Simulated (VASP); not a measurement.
InBiF2, 4 atoms in the cell. The cell holds a slab with vacuum, 4 atoms: a = 5.122 Å, b = 5.122 Å, c = 33.813 Å, α = 90.00°, β = 90.00°, γ = 120.00°. The cell was built by a generator and needn't be a form met in nature.

* Program: VASP 6.6.1
* Task: single point
* Functional: PBE
* Dispersion: D3(BJ)
* Potentials or basis: VASP PAW PBE potentials, release 64 (In_d, Bi_d, F)
* Cutoff: 520 eV
* k mesh: 12 × 12 × 1
* Occupations: gaussian, width 0.1 eV
* Spin: no spin polarisation
* Dipole correction: yes
* Further INCAR settings: ALGO = Fast; EDIFF = 1e-06; NBANDS = 29

Potentials or basis: VASP PAW PBE potentials, release 64 (In_d, Bi_d, F).

The run is started by

```sh
$ cat potpaw_PBE.64/In_d/POTCAR potpaw_PBE.64/Bi_d/POTCAR potpaw_PBE.64/F/POTCAR > POTCAR
$ mpirun -np 1 vasp_std > vasp.out
```

Hardware: 1 thread of Intel(R) Xeon(R) 6975P-C (Granite Rapids), with other jobs on the host.

**Question.** Estimate the wall time of this run.

**Answer.** Run time: 10 min on 1 thread of Intel(R) Xeon(R) 6975P-C (Granite Rapids) (shared host), peak memory 1.1 GiB. Counts: scf iterations 25, k points 19.
